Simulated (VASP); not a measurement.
Method: PBE GGA with D3 dispersion (Becke-Johnson damping), VASP's PBE PAW potentials (set 64) (plane waves; VASP).

A VASP calculation is set up with these files.

### POSCAR
```
SnS2 monolayer
18.7754690
  0.1953040647   0.0000000000   0.0000000000
 -0.0976520324   0.1691382972   0.0000000000
  0.0000000000   0.0000000000   0.9999999864
S Sn
2 1
Cartesian
  0.0976521300   0.0563793760   0.4210207122
 -0.0000000977   0.1127589212   0.5789792742
  0.0000000000   0.0000000000   0.4999999932
```

INCAR:
```
ALGO  =  Normal
DIPOL  =  0.5 0.5 0.5
EDIFF  =  1E-6
ENCUT  =  400
GGA  =  PE
IDIPOL  =  3
ISIF  =  2
ISMEAR  =  0
ISYM  =  0
IVDW  =  12
LASPH  =  .TRUE.
LCHARG  =  .FALSE.
LDIPOL  =  .TRUE.
LMAXMIX  =  4
LORBIT  =  11
LREAL  =  .FALSE.
LVHAR  =  .TRUE.
LWAVE  =  .FALSE.
NELM  =  100
PREC  =  Accurate
SIGMA  =  0.05
SYSTEM  =  SnS2 monolayer
```

File KPOINTS_OPT:
```
k-points along high-symmetry lines
15
Line-mode
Reciprocal
  0.000000   0.000000   0.000000 ! GAMMA
  0.500000   0.000000   0.000000 ! M

  0.500000   0.000000   0.000000 ! M
  0.333333   0.333333   0.000000 ! K

  0.333333   0.333333   0.000000 ! K
  0.000000   0.000000   0.000000 ! GAMMA
```

File KPOINTS:
```
Automatic mesh
0
Gamma
12 12 1
0 0 0
```

POTCAR, in this order: S Sn_d (PBE.64 set). Program: vasp_std.

What VASP printed:

OSZICAR:
```
       N       E                     dE             d eps       ncg     rms          rms(c)
DAV:   1     0.174862945553E+03    0.17486E+03   -0.10481E+04  2988   0.107E+03
DAV:   2     0.497367848963E+01   -0.16989E+03   -0.16693E+03  3404   0.255E+02
DAV:   3    -0.132378444511E+02   -0.18212E+02   -0.18150E+02  3090   0.100E+02
DAV:   4    -0.137166895827E+02   -0.47885E+00   -0.47861E+00  3742   0.191E+01
DAV:   5    -0.137276842142E+02   -0.10995E-01   -0.10994E-01  3790   0.264E+00    0.841E+00
DAV:   6    -0.132338694967E+02    0.49381E+00   -0.12499E+00  3827   0.125E+01    0.614E+00
DAV:   7    -0.132186149969E+02    0.15254E-01   -0.46309E-01  3435   0.488E+00    0.893E-01
DAV:   8    -0.132074921674E+02    0.11123E-01   -0.73837E-02  3606   0.290E+00    0.647E-01
DAV:   9    -0.132079588904E+02   -0.46672E-03   -0.42237E-03  3287   0.480E-01    0.157E-01
DAV:  10    -0.132079949876E+02   -0.36097E-04   -0.54663E-04  4004   0.253E-01    0.937E-02
DAV:  11    -0.132080661983E+02   -0.71211E-04   -0.13075E-04  3123   0.785E-02    0.260E-02
DAV:  12    -0.132080884160E+02   -0.22218E-04   -0.84939E-06  3895   0.259E-02    0.214E-02
DAV:  13    -0.132081384208E+02   -0.50005E-04   -0.12377E-05  2957   0.254E-02    0.937E-03
DAV:  14    -0.132081531621E+02   -0.14741E-04   -0.12523E-06  2911   0.837E-03    0.464E-03
DAV:  15    -0.132081969387E+02   -0.43777E-04   -0.10239E-05  2689   0.167E-02    0.109E-02
DAV:  16    -0.132081972576E+02   -0.31891E-06   -0.53759E-07  2988   0.768E-03
   1 F= -.13904315E+02 E0= -.13904315E+02  d E =-.274675E-13
       N       E                     dE             ncg
```

OUTCAR:
```
------------------------ aborting loop because EDIFF is reached ----------------------------------------
 Edisp (eV)   -0.69612
  FORCE on cell =-STRESS in cart. coord.  units (eV):
  Direction    XX          YY          ZZ          XY          YZ          ZX
  --------------------------------------------------------------------------------------
  Total      -0.09590    -0.09589    -0.03198     0.00001    -0.00000     0.00001
  in kB      -0.70273    -0.70267    -0.23437     0.00006    -0.00003     0.00007
  external pressure =       -0.55 kB  Pullay stress =        0.00 kB
  volume of cell :      218.64
      direct lattice vectors                 reciprocal lattice vectors
     3.666925412  0.000000000  0.000000000     0.272708029  0.157448039  0.000000000
    -1.833462706  3.175650856  0.000000000     0.000000000  0.314896078  0.000000000
     0.000000000  0.000000000 18.775468744     0.000000000  0.000000000  0.053260987
  FREE ENERGIE OF THE ION-ELECTRON SYSTEM (eV)
  ---------------------------------------------------
  free  energy   TOTEN  =       -13.9043145298 eV

  energy  without entropy=      -13.9043145298  energy(sigma->0) =      -13.90431453

 total charge

# of ion       s       p       d       tot
------------------------------------------
    1        1.364   2.333   0.000   3.697
    2        1.364   2.333   0.000   3.697
    3        1.018   1.026  10.138  12.183
--------------------------------------------------
tot          3.746   5.692  10.138  19.577
```
(Selected blocks of OUTCAR.)

The cell holds a wide vacuum, so values per volume refer to the whole cell.

The cell is a sheet with vacuum, built from a generated structure.
